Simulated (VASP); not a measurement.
# ZnPCl: single point with PBE

The system is ZnPCl.

```
Cl Zn P
1.0
     7.40750   -0.32868    1.22173
     0.80710    6.69611   -0.20616
     0.61018    1.36058    5.47715
Cl Zn P
4 4 4
Direct
  0.07008 0.84120 0.74568
  0.29200 0.71872 0.22953
  0.06111 0.37534 0.24210
  0.75240 0.14887 0.64121
  0.72370 0.11909 0.19035
  0.42847 0.35945 0.39688
  0.06582 0.38600 0.81189
  0.94913 0.74640 0.50893
  0.62185 0.80489 0.12502
  0.47529 0.80988 0.50605
  0.46596 0.56064 0.74406
  0.51157 0.09303 0.87190
```

The cell was built by a generator and needn't be a form met in nature.

```
Program             : VASP 6.6.1
Task                : single point
Functional          : PBE
Potentials or basis : VASP PAW PBE potentials, release 64 (Cl, Zn, P)
Cutoff              : 520 eV
k mesh              : 2 × 2 × 3
Occupations         : gaussian, width 0.1 eV
Spin                : no spin polarisation
```

The pressure is 4.9 GPa, the largest force is 3.619 eV/Å and the band gap on the k mesh is 0.19 eV, indirect (least direct gap 0.23 eV).

Forces in eV/Å, atoms in the order of the input:
```
Cl   0.968  1.594  2.033
Cl  -1.304  0.201 -0.699
Cl  -0.285 -0.598 -0.351
Cl   2.085  0.292 -1.022
Zn  -0.010  0.437  0.095
Zn  -0.031 -0.023  0.150
Zn   0.082  0.114  0.155
Zn  -1.470 -1.538 -1.910
P    0.821  0.487 -0.468
P    0.722  2.703 -1.600
P    0.088 -3.047  1.950
P   -1.667 -0.622  1.667
```

Stress tensor (GPa, compression positive):
```
 5.49  1.87 -0.88
 1.87  3.68 -0.15
-0.88 -0.15  5.50
```

Levels at points of the mesh, in eV from the valence-band top:
| k point | band 45 | band 46 | band 47 | band 48 | band 49 | band 50 | band 51 | band 52 |
| --- | --- | --- | --- | --- | --- | --- | --- | --- |
| (0.00, 0.00, 0.00) | -1.47 | -1.26 | -0.85 | -0.27 | 0.62 | 0.84 | 1.25 | 2.00 |
| (0.50, 0.00, 0.00) | -1.46 | -1.08 | -0.89 | -0.75 | 0.68 | 1.06 | 1.50 | 2.12 |
| (0.00, 0.50, 0.00) | -1.45 | -0.93 | -0.71 | -0.04 | 0.31 | 0.65 | 0.92 | 2.04 |
| (0.50, 0.50, 0.00) | -1.20 | -0.94 | -0.56 | 0.00 | 0.23 | 0.85 | 1.36 | 1.58 |

It took 2.6 min on 1 thread of AMD EPYC 7R43 64-Core Processor (Zen 3) (shared host), peak memory 0.35 GiB.

Caveat: the k mesh is coarse (spacing up to 0.48 Å⁻¹), so the values aren't converged. PBE gaps usually lie below the measured ones, often by a third to a half.
